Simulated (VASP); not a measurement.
VASP runs on SiRu (space group Pm-3m) share one base input (LDA (Ceperley-Alder, Perdew-Zunger), plane waves, VASP's LDA PAW potentials (set 64)) and change the settings named in each case.

**POSCAR**
```
SiRu
1
    2.9161200000     0.0000000000     0.0000000000
    0.0000000000     2.9161200000     0.0000000000
    0.0000000000     0.0000000000     2.9161200000
Si Ru
1 1
Direct
  0.5000000000   0.5000000000   0.5000000000
  0.0000000000   0.0000000000   0.0000000000
```

**INCAR**
```
SYSTEM = SiRu
PREC = Accurate; ENCUT = 300; LREAL = .FALSE.
LASPH = .TRUE.
EDIFF = 1E-6; NELM = 100; ALGO = Normal
LMAXMIX = 4
ISMEAR = -1; SIGMA = 0.1
ISIF = 2
LWAVE = .FALSE.; LCHARG = .FALSE.
```

KPOINTS:
```
K-points
0
G
8 8 8
0 0 0
```

POTCAR, in this order: Si Ru_pv (LDA.64 set). Program: vasp_std.

```json
[
 {"change": "base run", "E(σ→0) (eV/atom)": "-9.0251", "pressure (GPa)": "-6.61", "−TS (eV)": "-0.0086"},
 {"change": "GGA = PS, POTCAR Si Ru_pv (PBE.64 set)", "E(σ→0) (eV/atom)": "-8.6755", "pressure (GPa)": "-2.45", "−TS (eV)": "-0.0075"},
 {"change": "GGA_COMPAT = .FALSE., LNONCOLLINEAR = .TRUE., LSORBIT = .TRUE., MAGMOM = 0.0 0.0 0.0 0.0 0.0 0.0, program vasp_ncl", "E(σ→0) (eV/atom)": "-9.0909", "pressure (GPa)": "?", "−TS (eV)": "?"},
 {"change": "KPOINTS 3×3×3 Γ-centred mesh", "E(σ→0) (eV/atom)": "-8.9570", "pressure (GPa)": "-7.33", "−TS (eV)": "-0.0033"}
]
```

Some entries are withheld; supply them.

- GGA_COMPAT = .FALSE., LNONCOLLINEAR = .TRUE., LSORBIT = .TRUE., MAGMOM = 0.0 0.0 0.0 0.0 0.0 0.0, program vasp_ncl, pressure (GPa): -6.52
- GGA_COMPAT = .FALSE., LNONCOLLINEAR = .TRUE., LSORBIT = .TRUE., MAGMOM = 0.0 0.0 0.0 0.0 0.0 0.0, program vasp_ncl, −TS (eV): -0.0082

Energies of different potentials or functionals have different zeros.  At 300 eV the pressure can carry a Pulay error.

Left out are runs that ran out of time, are held back, or changed the cell or the kind of run, fixed moments of cells without a moment, rows past the twelfth, gaps on odd meshes, pressures of charged cells and columns that move by less than the noise.

The structure comes from a computed database's SiRu entry (Pm-3m); how it stands against other phases isn't given here. The cell was not relaxed at this level.
